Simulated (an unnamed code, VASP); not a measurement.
One calculation of Rb2Ag, two programs

The input INCAR:

```
PREC     = Accurate       # precision mode
ENCUT    = 600            # plane-wave cutoff, eV
EDIFF    = 1E-6           # SCF threshold, eV
ISMEAR   = 0              # smearing method
SIGMA    = 0.1            # smearing width, eV
LREAL    = F              # projectors in reciprocal space
LASPH    = T              # aspherical terms in the spheres
NELM     = 100            # most SCF steps
ALGO     = Normal         # electronic algorithm
ISIF     = 3              # what is computed and relaxed
LWAVE    = F              # write WAVECAR
LCHARG   = F              # write CHGCAR
GGA      = PE             # functional
IBRION   = 2              # ionic algorithm
NSW      = 100            # ionic steps
EDIFFG   = -0.01          # ionic threshold
```

Contents of KPOINTS:

```
regular mesh
0
Gamma
  10 10 6
```

File POSCAR:

```
Rb2Ag
1.0
    5.0900635941      0.0000000000      0.0000000000
    0.0000000000      5.0900635941      0.0000000000
    0.0000000000      0.0000000000      7.2792371411
Rb Ag
2 1
Direct
    0.5000000000      0.5000000000      0.0000000000
    0.0000000000      0.0000000000      0.5000000000
    0.0000000000      0.0000000000      0.0000000000
```

Input for the unnamed code:

```yaml
crystal:
  lattice:
    - [5.0900635941, 0.0, 0.0]
    - [0.0, 5.0900635941, 0.0]
    - [0.0, 0.0, 7.2792371411]
  atoms:
    - { symbol: Rb, position: [0.5, 0.5, 0.0] }
    - { symbol: Rb, position: [0.0, 0.0, 0.5] }
    - { symbol: Ag, position: [0.0, 0.0, 0.0] }
basis:
  ecutwfc: 420
kpoints:
  mp_grid: { grid: [10, 10, 6] }
hamiltonian:
  xc: pbe
scf:
  occupations: { method: gaussian, width: 0.1 }
output:
  forces: true
  stress: true
  eigenvalues: true
  write_density: true
  write_potential: true
  elf: true
  volumetric_format: npy
relax:
  adjacent_minimum: "off"
  f_tol: 0.01
  max_steps: 80
  cell: { stress_tol: 0.05 }
```

Alike in both runs: task relaxation of cell and atoms; functional PBE; k mesh 10 × 10 × 6; occupations gaussian, width 0.1 eV; no spin polarisation.

|  | VASP | unnamed code |
| --- | --- | --- |
| version | VASP 6.6.1 | unnamed code |
| potentials or method | VASP PAW PBE potentials, release 64 (Rb_sv, Ag) | scalar-relativistic, plane waves, PAW |
| plane-wave cutoff (eV) | 600 | 420 |
| valence electrons in the cell | 29 | 37 |

```csv
,VASP,unnamed code,unnamed code less VASP
"gap on the k mesh at the Fermi level, each at its own relaxed structure (eV)",none,none,-
relaxed volume (Å³/atom),63.63,63.55,-0.076
relaxed cell length with the largest relative difference (Å),7.316,7.307,-0.0089
```

A gap of «none» marks a metal or a gap that the smearing closes. The two sets of potentials don't hold the same shells in valence.

Run times:

|  | unnamed code | VASP |
| --- | --- | --- |
| wall time | 76 s | not given |
| run on | 1 thread | 1 core |
| processor | Intel Xeon Platinum 8259CL (Skylake/Cascade Lake) | Intel Xeon 6975P-C (Granite Rapids) |
| launch command | `dft run input.yaml --threads 1 --pin off --max-ram 2048MiB --backend cpu --events-out ev --progress --plain --runs-dir out` | `mpirun -np 1 vasp_std > vasp.out` |

Each run was timed once on a host shared with other jobs, which can slow it. The unnamed code's time covers its whole relaxation, of 4 steps. The unnamed code was a development build. These times show the scale of the cost.
